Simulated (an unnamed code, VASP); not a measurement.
# C (V_C) in two plane-wave programs, part 2 of 2

Wanted: the spread between two codes on one cell, functional and k mesh. The cell is taken from a series of runs on this material, whose earlier steps may have relaxed, scaled, displaced or heated it; both programs get it as it stands.

VASP 6.6.1 and the unnamed code.

So far: Starting point; the unnamed code: single point, PBE0 form with 17 % exact exchange.

In doubt: a hybrid run on one k-point (step 2), which bears on gaps, levels and energies.

### 3. VASP: single point, PBE0 form with 17 % exact exchange

Level of this step: PBE0 form with an exact-exchange share of 0.17; plane waves and PAW (C) (VASP).

The same cell, functional, mesh and smearing now go to VASP, with its own data sets.

Lines of VASP's logs that name or quote its potential files are left out.

The run reads the wave functions of an earlier VASP run, which isn't shown here.

INCAR reads:

```
SYSTEM = C
PREC = Accurate
ENCUT = 520
EDIFF = 1E-06
NELM = 100
ISMEAR = -1
SIGMA = 0.01
LREAL = Auto
ALGO = Normal
LHFCALC = .TRUE.
AEXX = 0.17
GGA = PE
LASPH = .TRUE.
NBANDS = 83
PRECFOCK = Fast
LORBIT = 11
LWAVE = .FALSE.
LCHARG = .FALSE.
ISIF = 2
```

POSCAR reads:

```
C
1.0
   -3.5715623594      3.5715623594      3.5715623594
    3.5715623594     -3.5715623594      3.5715623594
    3.5715623594      3.5715623594     -3.5715623594
C
31
Direct
    0.9793773478      0.9911959834      0.9791756075
    0.0006214900      0.2502266908      0.7485995563
    0.0055007656      0.5007742209      0.4992847334
    0.0011625781      0.7562309288      0.2515114708
    0.2489330873      0.9996771830      0.7547447084
    0.2622302578      0.2502206613      0.5210568390
    0.2384122509      0.5092608541      0.2382112486
    0.2517077648      0.7562329996      0.0009602099
    0.5000263436      0.9984149918      0.4998171086
    0.5212694397      0.2502274831      0.2620227581
    0.4994820989      0.5007703575      0.0052804179
    0.4951589978      0.7442174578      0.7454985378
    0.7549393718      0.9996830436      0.2487284548
    0.7488127057      0.2502293554      0.0004147149
    0.7518553531      0.5020523024      0.7516435173
    0.7456880182      0.7442108782      0.4949378544
    0.9969935274      0.9999318457      0.7482820482
    0.0074920084      0.2502272353      0.4920065541
    0.9987926326      0.5005343845      0.2470933663
    0.0084237698      0.7654966293      0.0082218072
    0.2533608133      0.0017248830      0.5034474957
    0.2473026670      0.5005305778      0.9985828158
    0.2503265055      0.7502297290      0.7501169264
    0.5036465562      0.0017092752      0.2531359067
    0.4922147351      0.2502232150      0.0072980889
    0.5018641527      0.4987322013      0.7519602652
    0.4931460444      0.7349380372      0.4929446937
    0.7484907715      0.9999334128      0.9967904353
    0.7503247101      0.2502257213      0.7501205783
    0.7521593183      0.4987305327      0.5016506880
    0.7503323302      0.7502321048      0.2501236740
```

KPOINTS reads:

```
Automatic mesh
0
Gamma
1 1 1
0 0 0
```

Potentials, in the order of the species: C (PBE family, release 64).

Run with:

```bash
$ export OMP_NUM_THREADS=3
$ mpirun -np 1 vasp_gam
```

Numbers of over 12 decimals in the logs are rounded to 6 here.

The program printed:

```text
[banner, memory and clock lines left out]
running    1 mpi-ranks, on    1 nodes
[...]
Offloading initialized ...    1 GPUs detected
[...]
LDA part: xc-table for (Slater+PW92), standard interpolation
 found WAVECAR, reading the header
 POSCAR, INCAR and KPOINTS ok, starting setup
[...]
reading WAVECAR
 the WAVECAR file was read successfully
 initial charge from wavefunction
 entering main loop
       N       E                     dE             d eps       ncg     rms          rms(c)
DAV:   1    -0.315563927964E+03   -0.31556E+03   -0.18843E+00   180   0.523E+00    0.202E+00
DAV:   2    -0.315564309105E+03   -0.38114E-03   -0.26128E-02   196   0.596E-01    0.114E+00
DAV:   3    -0.315559511085E+03    0.47980E-02   -0.36514E-03   196   0.218E-01    0.621E-01
DAV:   4    -0.315558215427E+03    0.12957E-02   -0.11485E-03   188   0.121E-01    0.330E-01
[...]
DAV:   8    -0.315557752731E+03    0.57653E-05   -0.41809E-06   156   0.812E-03    0.286E-02
DAV:   9    -0.315557751660E+03    0.10711E-05   -0.12609E-06   116   0.485E-03    0.154E-02
DAV:  10    -0.315557751751E+03   -0.90883E-07   -0.39635E-07   108   0.288E-03
   1 F= -.31555775E+03 E0= -.31555775E+03  d E =-.360805E-13
```

Hardware: 1 × NVIDIA H100 80GB HBM3 (shared with other runs) with 1 MPI rank × 3 threads of AMD EPYC 7R13 (Zen 3), shared host.

OUTCAR, selected parts (step 3):

```text
  Total      -12.8583809      9.8452774    -12.8562689     -0.0042833      0.0059745     -0.0023285
  in kB     -113.0478130     86.5573267   -113.0292446     -0.0376577      0.0525263     -0.0204717
  external PRESSURE =     -46.5065770 kB  Pullay stress =       0.0000000 kB

 POSITION                                       TOTAL-FORCE (eV/Angst)
 -----------------------------------------------------------------------------------
      3.53940      3.45498      3.54084         0.039724     -0.068347      0.042835
      3.56515      1.78219     -1.77775        -0.012533      0.013450      0.010699
      3.55213      0.01433      0.02497        -0.002284      0.006404      0.002539
      3.59506     -1.79848      1.80679         0.004213     -0.009113      0.006724
      5.37695      0.01429      1.76387         0.001801      0.008281     -0.001711
      1.81809      1.90388     -0.03074        -0.039649      0.072028      0.044375
      1.81814     -0.11657      1.81957        -0.042878     -0.070077     -0.041713
      1.80537     -1.79851      3.59649         0.002256     -0.009900      0.001254
      3.56515      0.00510      3.56665        -0.012131     -0.012124     -0.012674
     -0.03221      1.90387      1.81962         0.043735      0.071288     -0.043339
      0.02346      0.01426      3.55360         0.004509      0.011469     -0.001882
      3.55212      1.77307      1.76392        -0.002528     -0.009612     -0.004139
      1.76247      0.01423      5.37839        -0.005170      0.009308      0.003521
     -1.77924      1.78220      3.56666         0.012836      0.012273     -0.014230
[...]
-----------------------------------------------------------------------------------
    total drift:                                0.006085      0.005080      0.024005

  FREE ENERGIE OF THE ION-ELECTRON SYSTEM (eV)
  ---------------------------------------------------
  free  energy   TOTEN  =      -315.5577517508 eV

  energy  without entropy=     -315.5577517508  energy(sigma->0) =     -315.55775175

[... 3 further parts left out ...]
[key lines of the parts left out:]
E-fermi :  10.7015
```

The run ends at a pressure of -4.65 GPa, with forces up to 0.094 eV/Å.

### 4. Comparison

Known differences besides the potentials themselves: exact exchange at q = 0 is treated differently, which shows on coarse meshes; VASP keeps PBE cores, the unnamed code makes them for the functional; the cutoff is 420 eV in the unnamed code and 520 eV in VASP (PREC = Accurate, projectors in real space); VASP takes a coarser grid for exact exchange (PRECFOCK = Fast). Total energies have different zeros and are not compared.

Compared:

| quantity | unnamed code | VASP | difference |
| --- | --- | --- | --- |
| gap on the k mesh (eV) | 1.516 | 1.713 | -0.197 |

Forces on 7 of the 31 atoms, those with the largest forces and the largest differences (eV/Å; atoms numbered as in POSCAR):

| atom | unnamed code x, y, z | VASP x, y, z |
| --- | --- | --- |
| C1 | 0.045, -0.107, 0.047 | 0.040, -0.068, 0.043 |
| C6 | -0.045, 0.108, 0.047 | -0.040, 0.072, 0.044 |
| C7 | -0.047, -0.108, -0.045 | -0.043, -0.070, -0.042 |
| C10 | 0.046, 0.109, -0.048 | 0.044, 0.071, -0.043 |
| C20 | -0.021, 0.047, -0.021 | -0.023, 0.041, -0.023 |
| C25 | -0.023, -0.048, 0.024 | -0.025, -0.044, 0.025 |
| C27 | 0.023, 0.046, 0.023 | 0.023, 0.041, 0.024 |

The forces differ by 9.8 meV/Å r.m.s., which is 38.8 % of the r.m.s. force of 0.025 eV/Å (both taken over all components). A gap on the mesh is an upper bound, since the band edges may lie between its points.

### 5. Results

```
difference in gap on the k mesh (single point, PBE0 form with 17 % exact exchange) : -0.20 eV
r.m.s. force difference (single point, PBE0 form with 17 % exact exchange)         : 9.8 meV/Å
```

What this shows: The difference in gap on the k mesh is -0.20 eV (single point, PBE0 form with 17 % exact exchange), beyond the 0.08 eV picked in this series as the mark of a large difference. What causes the difference of the single point, PBE0 form with 17 % exact exchange pair stays open here. Such differences can come from data sets, numerical settings and the points named under the comparisons, not from the functional's error against experiment.

[Lines on the potential files, build, host, timing and source positions are cut from VASP's logs without a mark.]

[Logs are printed without paths, hosts, clocks, repeated set-up lines and the standing remarks that a program may print on its own settings, such as how far it seeks lower states.]

[Hosts, paths, dates, database ids (printed as entryN), source tags and the programs' standing remarks are cut or masked in the printed files.]

[VASP runs that did not converge can be left out without a line of their own.]
